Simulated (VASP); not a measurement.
**A vacancy on the Ca site in Ca**

Wanted: what a vacancy on the Ca site costs in Ca and how the lattice relaxes round it.

Method: PBEsol; plane waves and PAW (Ca_pv), in VASP 6.6.1.

This is a report of a sequence of runs, with most program output left out.

### 1. The host crystal

It takes space group Fm-3m (No. 225, cubic). The conventional cell has a = 5.580 Å, b = 5.580 Å, c = 5.580 Å, α = 90.00°, β = 90.00°, γ = 90.00°. Nearest to Ca lie 12 Ca at 3.95 Å.

### 2. Relaxing the host crystal

First cell and atoms are relaxed at a raised cutoff, so that later runs start from this functional's own cell.

File INCAR:

```
SYSTEM = Ca
PREC = Accurate
ENCUT = 350
EDIFF = 1E-06
NELM = 120
ISMEAR = 1
SIGMA = 0.15
LREAL = .FALSE.
ALGO = Normal
GGA = PS
NBANDS = 10
LORBIT = 11
LWAVE = .FALSE.
LCHARG = .FALSE.
KPAR = 8
IBRION = 2
NSW = 40
ISIF = 3
EDIFFG = -0.02
POTIM = 0.4
```

File POSCAR:

```
Ca
1.0
    0.0000000000      2.7900000000      2.7900000000
    2.7900000000      0.0000000000      2.7900000000
    2.7900000000      2.7900000000      0.0000000000
Ca
1
Direct
    0.0000000000      0.0000000000      0.0000000000
```

File KPOINTS:

```
Automatic mesh
0
Gamma
10 10 10
0 0 0
```

PAW data sets: Ca_pv (PBE family, release 64).

On the command line:

```sh
$ mpirun -np 8 vasp_std
```

Run time: 7.6 s. Hardware: 8 MPI ranks of AMD EPYC 7R43, shared host; peak memory 0.95 GiB; 50 s of CPU time.

The k-mesh is coarse for a metal. The PAW data sets were made with PBE, which is usual practice but a small mismatch for other functionals. The run keeps the 48 symmetry operations of its start, so it cannot find a distortion of lower symmetry.

The steps of the relaxation:

```
step  energy less that of the first step (eV)  largest force (eV/Å)  pressure (GPa)  volume (Å³)
   1                                   0.0000                0.0000           -1.12        43.44
   2                                  -0.0081                0.0000           -0.55        41.93
   3                                  -0.0104                0.0000           -0.14        40.92
   4                                  -0.0106                0.0000           -0.02        40.61
```

```
conventional cell, symmetrised  before  after  change
                         a (Å)   5.580  5.456  -2.2 %
                         b (Å)   5.580  5.456  -2.2 %
                         c (Å)   5.580  5.456  -2.2 %
              volume (Å³/atom)   43.44  40.61  -6.5 %
```

Final coordinates:

```xyz
1
Lattice="0.0000 2.7280 2.7280 2.7280 0.0000 2.7280 2.7280 2.7280 0.0000" Properties=species:S:1:pos:R:3 pbc="T T T"
Ca    0.0000    0.0000    0.0000
```

Numbers from this step:

| Quantity | Value |
| --- | --- |
| electronic cycles | 28 |
| electrons | 8 |
| free energy (TOTEN) | -2.124 eV |
| energy at zero smearing | -2.124 eV |
| Fermi energy | 2.322 eV |
| labelled metallic, from the levels on this mesh | yes |

The run ended after 4 ionic steps, 0.011 eV below its first step, once forces and stress met EDIFFG = -0.02.

### 3. Relax the host again, on a new basis

The volume changed by more than 5 %, so the plane waves of the start no longer fit; a second relaxation removes that error.

Edit INCAR of step 2 so:

```diff
@@ -16,3 +16,3 @@
 IBRION = 2
-NSW = 40
+NSW = 30
 ISIF = 3
```

File POSCAR:

```
Ca
1.0
    0.0000000000      2.7280470150      2.7280470150
    2.7280470150      0.0000000000      2.7280470150
    2.7280470150      2.7280470150      0.0000000000
Ca
1
Direct
    0.0000000000      0.0000000000      0.0000000000
```

KPOINTS is that of step 2.

On the command line:

```sh
$ mpirun -np 8 vasp_std
```

Run time: 3.6 s. Hardware: 8 MPI ranks; peak memory 0.88 GiB; 20 s of CPU time.

Little changed from the start: no atom moved by 0.005 Å and no cell edge by 0.1 %.

This step gave:

```yaml
electronic_cycles: 11
```

The start already met the threshold, so nothing moved.

### 4. The supercell without the defect

System of this step: Ca. The cell holds 64 atoms: 64 Ca. Its edges and angles: a = 15.432 Å, b = 15.432 Å, c = 15.432 Å, α = 60.0°, β = 60.0°, γ = 60.0°. It derives from Ca.

The same cell, mesh and cutoff without the defect give the energy to subtract and, in a gapped host, the band edges to count from, so that most errors cancel.

File INCAR:

```
SYSTEM = Ca
PREC = Normal
ENCUT = 300
EDIFF = 1E-05
NELM = 120
ISMEAR = 1
SIGMA = 0.2
LREAL = Auto
ALGO = Fast
GGA = PS
NBANDS = 304
LORBIT = 11
LWAVE = .FALSE.
LCHARG = .FALSE.
KPAR = 4
NCORE = 2
```

File POSCAR:

```
Ca
1.0
    0.0000000000     10.9121880600     10.9121880600
   10.9121880600      0.0000000000     10.9121880600
   10.9121880600     10.9121880600      0.0000000000
Ca
64
Direct
    0.0000000000      0.0000000000      0.0000000000
    0.0000000000      0.0000000000      0.2500000000
    0.0000000000      0.0000000000      0.5000000000
    0.0000000000      0.0000000000      0.7500000000
    0.0000000000      0.2500000000      0.0000000000
    0.0000000000      0.2500000000      0.2500000000
    0.0000000000      0.2500000000      0.5000000000
    0.0000000000      0.2500000000      0.7500000000
    0.0000000000      0.5000000000      0.0000000000
    0.0000000000      0.5000000000      0.2500000000
    0.0000000000      0.5000000000      0.5000000000
    0.0000000000      0.5000000000      0.7500000000
    0.0000000000      0.7500000000      0.0000000000
    0.0000000000      0.7500000000      0.2500000000
    0.0000000000      0.7500000000      0.5000000000
    0.0000000000      0.7500000000      0.7500000000
    0.2500000000      0.0000000000      0.0000000000
    0.2500000000      0.0000000000      0.2500000000
    0.2500000000      0.0000000000      0.5000000000
    0.2500000000      0.0000000000      0.7500000000
    0.2500000000      0.2500000000      0.0000000000
    0.2500000000      0.2500000000      0.2500000000
    0.2500000000      0.2500000000      0.5000000000
    0.2500000000      0.2500000000      0.7500000000
    0.2500000000      0.5000000000      0.0000000000
    0.2500000000      0.5000000000      0.2500000000
    0.2500000000      0.5000000000      0.5000000000
    0.2500000000      0.5000000000      0.7500000000
    0.2500000000      0.7500000000      0.0000000000
    0.2500000000      0.7500000000      0.2500000000
    0.2500000000      0.7500000000      0.5000000000
    0.2500000000      0.7500000000      0.7500000000
    0.5000000000      0.0000000000      0.0000000000
    0.5000000000      0.0000000000      0.2500000000
    0.5000000000      0.0000000000      0.5000000000
    0.5000000000      0.0000000000      0.7500000000
    0.5000000000      0.2500000000      0.0000000000
    0.5000000000      0.2500000000      0.2500000000
    0.5000000000      0.2500000000      0.5000000000
    0.5000000000      0.2500000000      0.7500000000
    0.5000000000      0.5000000000      0.0000000000
    0.5000000000      0.5000000000      0.2500000000
    0.5000000000      0.5000000000      0.5000000000
    0.5000000000      0.5000000000      0.7500000000
    0.5000000000      0.7500000000      0.0000000000
    0.5000000000      0.7500000000      0.2500000000
    0.5000000000      0.7500000000      0.5000000000
    0.5000000000      0.7500000000      0.7500000000
    0.7500000000      0.0000000000      0.0000000000
    0.7500000000      0.0000000000      0.2500000000
    0.7500000000      0.0000000000      0.5000000000
    0.7500000000      0.0000000000      0.7500000000
    0.7500000000      0.2500000000      0.0000000000
    0.7500000000      0.2500000000      0.2500000000
    0.7500000000      0.2500000000      0.5000000000
    0.7500000000      0.2500000000      0.7500000000
    0.7500000000      0.5000000000      0.0000000000
    0.7500000000      0.5000000000      0.2500000000
    0.7500000000      0.5000000000      0.5000000000
    0.7500000000      0.5000000000      0.7500000000
    0.7500000000      0.7500000000      0.0000000000
    0.7500000000      0.7500000000      0.2500000000
    0.7500000000      0.7500000000      0.5000000000
    0.7500000000      0.7500000000      0.7500000000
```

File KPOINTS:

```
Automatic mesh
0
Gamma
3 3 3
0 0 0
```

On the command line:

```sh
$ mpirun -np 8 vasp_std
```

The job ended after 5.5 min (8 MPI ranks; peak memory 5.8 GiB).

This step gave:

| Quantity | Value |
| --- | --- |
| electronic cycles | 16 |
| electrons | 512 |
| free energy (TOTEN) | -135.7982 eV |
| energy at zero smearing | -135.7027 eV |
| Fermi energy | 2.295 eV |

The host is treated as a metal, as its relaxation found a gap under 0.3 eV or none, and only the neutral defect is run.

### 5. Relaxing the defect

System of this step: Ca. The cell holds 63 atoms: 63 Ca. Cell: a = 15.432 Å, b = 15.432 Å, c = 15.432 Å, α = 60.0°, β = 60.0°, γ = 60.0°. It derives from Ca. Nearest the centre at fractional (0.000, 0.000, 0.000): Ca28 at 3.86 Å, Ca19 at 3.86 Å, Ca52 at 3.86 Å, Ca1 at 3.86 Å, Ca13 at 3.86 Å, Ca16 at 3.86 Å, Ca4 at 3.86 Å, Ca3 at 3.86 Å.

The host is treated as a metal, since its gap is under 0.3 eV or closed. The run keeps 48 symmetry operations, which cuts the number of k-points but bars distortions that break them. The atoms relax at the host's fixed cell.

File INCAR:

```
SYSTEM = Ca
PREC = Normal
ENCUT = 300
EDIFF = 1E-05
NELM = 120
ISMEAR = 1
SIGMA = 0.2
LREAL = Auto
ALGO = Fast
GGA = PS
NBANDS = 296
LORBIT = 11
LWAVE = .FALSE.
LCHARG = .TRUE.
KPAR = 4
NCORE = 2
IBRION = 2
NSW = 50
ISIF = 2
EDIFFG = -0.03
POTIM = 0.4
MAXMIX = 40
ISYM = 2
```

Edit POSCAR of step 4 so:

```diff
@@ -6,5 +6,4 @@
 Ca
-64
+63
 Direct
-    0.0000000000      0.0000000000      0.0000000000
     0.0000000000      0.0000000000      0.2500000000
```

KPOINTS is that of step 4.

On the command line:

```sh
$ mpirun -np 8 vasp_std
```

The job ended after 9.6 min (8 MPI ranks; peak memory 6.4 GiB; 73 min of CPU time).

The steps of the relaxation:

```
step  energy less that of the first step (eV)  largest force (eV/Å)
   1                                   0.0000                0.0576
   2                                  -0.0009                0.0502
   3                                  -0.0045                0.0335
   4                                  -0.0080                0.0114
```

The atoms that moved most (Å):

```
atom      dx      dy      dz  length
Ca29   0.000   0.022   0.000   0.022
Ca23   0.000   0.000   0.022   0.022
Ca53   0.022   0.000   0.000   0.022
Ca31  -0.022   0.000   0.000   0.022
Ca55   0.000  -0.022   0.000   0.022
Ca61   0.000   0.000  -0.022   0.022
Ca18   0.009   0.004  -0.004   0.010
 Ca6   0.004   0.009  -0.004   0.010
```

Numbers from this step:

- electronic cycles: 36
- electrons: 504
- free energy (TOTEN): -132.4688 eV
- energy at zero smearing: -132.3843 eV
- Fermi energy: 2.225 eV

Valence density in the ac plane at fractional y = 0.000, through the centre, with atoms of Ca within 0.45 Å of it. It is the smooth field of the valence electrons, not physical close to the nuclei.

Ten even steps from '0' (0.0 e/Å³) to '9' (4.2 e/Å³), each cell a mean:
```
0000000000014675200000001367520000000136752000000000
0000000000000011000000000001100000000000110000000000
0000000000000000000000000000000000000000000000000000
0000000000000000000000000000000000000000000000000000
2100000000133210000000013321000000001332100000000133
9730000000159973000000015997300000001599730000000159
6752000000013675200000001367520000000136752000000013
0110000000000011000000000001100000000000110000000000
0000000000000000000000000000000000000000000000000000
0000000000000000000000000000000000000000000000000000
2100000000133210000000013321000000001232100000000133
9730000000159973000000015997300000001599730000000159
6752000000013675200000001367520000000146752000000013
0110000000000011000000000001100000000000110000000000
0000000000000000000000000000000000000000000000000000
0000000000000000000000000000000000000000000000000000
2100000000133210000000012321000000001232100000000123
9730000000159973000000015897300000001599730000000159
6752000000014675200000001367520000000136752000000014
0110000000000011000000000001100000000000110000000000
0000000000000000000000000000000000000000000000000000
0000000000000000000000000000000000000000000000000000
0000000000133210000000013321000000001332100000000000
0000000000159973000000015997300000001599730000000000
```
Columns run along a (15.4 Å), rows up along c (15.4 Å). Atoms in or near the plane, at fractional coordinates: Ca at (0.00, 0.25), Ca at (0.00, 0.50), Ca at (0.00, 0.75), Ca at (0.25, 0.00), Ca at (0.25, 0.25), Ca at (0.25, 0.50), Ca at (0.25, 0.75), Ca at (0.50, 0.00), Ca at (0.50, 0.25), Ca at (0.50, 0.50), Ca at (0.50, 0.75), Ca at (0.75, 0.00), Ca at (0.75, 0.25), Ca at (0.75, 0.50) and more.

The run ended after 4 ionic steps, 0.008 eV below its first step, once the forces on the free atoms met EDIFFG = -0.03.

The 12 first neighbours (Ca) lie 3.86 Å from the site in the perfect crystal and 3.85 Å on average after the relaxation (-0.2 %).

### 6. Putting the energies together

This step: point defect, PBEsol; plane waves and PAW (VASP 6.6.1).

No new run; the numbers come from the runs before.

Numbers from this step:

| Quantity | Value |
| --- | --- |
| formation energy of the neutral defect | 1.198 eV |

Formation energy:

```
formation energy (eV)  largest move (Å)
                1.198           0.02222
```

The formation energy is the energy of the relaxed defect cell less that of the perfect cell, with each removed atom booked to its reference and each added atom taken from it.

References, in eV an atom: Ca -2.120 (the host). They were run at the supercell's cutoff and functional, without U, and count both elements from their own phases.

### 7. Results

* formation energy at charge 0: 1.198 eV

**Reading.** A vacancy on the Ca site costs 1.20 eV, with every exchanged atom at the energy of its element. The 12 first neighbours (Ca) lie 3.86 Å from the site in the perfect crystal and 3.85 Å on average after the relaxation (-0.2 %). With metallic smearing the value can move by tenths of an eV with the k mesh. The supercell of 64 atoms is small, so interactions between images remain.

[Lines on the potential files, build, host, timing and source positions are cut from VASP's logs without a mark.]

[Logs are printed without paths, hosts, clocks, repeated set-up lines and the standing remarks that a program may print on its own settings, such as how far it seeks lower states.]

[Hosts, paths, dates, database ids (printed as entryN), source tags and the programs' standing remarks are cut or masked in the printed files.]

[In band tables of VASP the shares of atoms and orbitals are scaled to a sum of 1 inside the atoms' spheres.]

[Runs that stopped without an error message from VASP are left out.]
